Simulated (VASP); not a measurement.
OSZICAR of a VASP run on SnS2 (1T layered):

File OSZICAR:
```
       N       E                     dE             d eps       ncg     rms          rms(c)
DAV:   1     0.172176251863E+03    0.17218E+03   -0.12816E+04   578   0.177E+03
DAV:   2    -0.237348953075E+02   -0.19591E+03   -0.19206E+03   635   0.407E+02
DAV:   3    -0.466009941249E+02   -0.22866E+02   -0.22310E+02   757   0.130E+02
DAV:   4    -0.472619432388E+02   -0.66095E+00   -0.66032E+00   730   0.234E+01
DAV:   5    -0.472805509819E+02   -0.18608E-01   -0.18605E-01   945   0.385E+00    0.909E+00
DAV:   6    -0.441245171239E+02    0.31560E+01   -0.20954E+00   732   0.239E+01    0.711E+00
DAV:   7    -0.409957194855E+02    0.31288E+01   -0.89387E-01   632   0.702E+00    0.197E+00
DAV:   8    -0.422339695015E+02   -0.12383E+01   -0.10784E+00   614   0.847E+00    0.145E+00
DAV:   9    -0.419132131458E+02    0.32076E+00   -0.17540E-01   622   0.373E+00    0.695E-01
DAV:  10    -0.421218156720E+02   -0.20860E+00   -0.59289E-02   606   0.231E+00    0.454E-01
DAV:  11    -0.422241031338E+02   -0.10229E+00   -0.64067E-02   621   0.226E+00    0.662E-02
DAV:  12    -0.422247418006E+02   -0.63867E-03   -0.83617E-03   755   0.923E-01    0.160E-01
DAV:  13    -0.422276505848E+02   -0.29088E-02   -0.17538E-03   662   0.475E-01    0.657E-02
DAV:  14    -0.422273998185E+02    0.25077E-03   -0.45487E-04   626   0.213E-01    0.314E-02
DAV:  15    -0.422278120228E+02   -0.41220E-03   -0.47387E-04   609   0.280E-01    0.706E-02
DAV:  16    -0.422277868524E+02    0.25170E-04   -0.90838E-05   620   0.119E-01    0.293E-02
DAV:  17    -0.422278312926E+02   -0.44440E-04   -0.96101E-06   766   0.320E-02    0.118E-02
DAV:  18    -0.422278612238E+02   -0.29931E-04   -0.23897E-05   602   0.469E-02    0.117E-02
DAV:  19    -0.422278659515E+02   -0.47277E-05   -0.24067E-06   617   0.169E-02    0.523E-03
DAV:  20    -0.422278616470E+02    0.43045E-05   -0.40887E-07   445   0.676E-03    0.220E-03
DAV:  21    -0.422278625026E+02   -0.85557E-06   -0.58468E-08   313   0.243E-03
   1 F= -.42227863E+02 E0= -.42227863E+02  d E =-.422279E+02
```

### Question
Which electronic solver shows in the log?

### Answer
It is blocked Davidson (ALGO = Normal, or the opening steps of other solvers). The INCAR had ALGO = Normal.

### Question
Can the final energy be trusted as converged?

### Answer
The calculation finished and met its thresholds. It stopped with EDIFF = 1E-6, NELM = 100, NSW = 60 and EDIFFG = -0.02 after 1 ionic step (r2SCAN meta-GGA, plane waves, VASP's PBE PAW potentials (set 64)).

The compound is SnS2 in the 1T layered structure. It was relaxed first, which changed the volume by +7 %. The start is the result of an earlier pass.
